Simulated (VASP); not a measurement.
The cell holds one BaF2 (fluorite) (111) slab, with vacuum along c, ions free to move until forces fall under 0.03 eV/Å, no reconstruction beyond this cell, dipole correction on.

Input:

```
BaF2
1.0
    4.44662     0.00000     0.00000
   -2.22331     3.85088     0.00000
    0.00000     0.00000    26.10597
F Ba
6 3
Direct
  0.66667   0.33333   0.32807
  0.33333   0.66667   0.46373
  0.00000   0.00000   0.39595
  0.00000   0.00000   0.60405
  0.66667   0.33333   0.53627
  0.33333   0.66667   0.67193
  0.33333   0.66667   0.36037
  0.00000   0.00000   0.50000
  0.66667   0.33333   0.63963
```

Computed with PBE GGA, VASP's PBE PAW potentials (set 64) (plane waves; VASP). Numerical set-up: 450 eV cut-off, 5×5×1 Γ-centred mesh, Gaussian smearing of 0.050 eV, potentials F Ba_sv.

Slab and bulk use different k-meshes, so the surface energy is good to a few per cent at best.

```
Quantity            Value
--------------  ---------
surface energy  0.28 J/m²
```

The cell is a thin slab with vacuum, built from BaF2 (fluorite): (111) face.
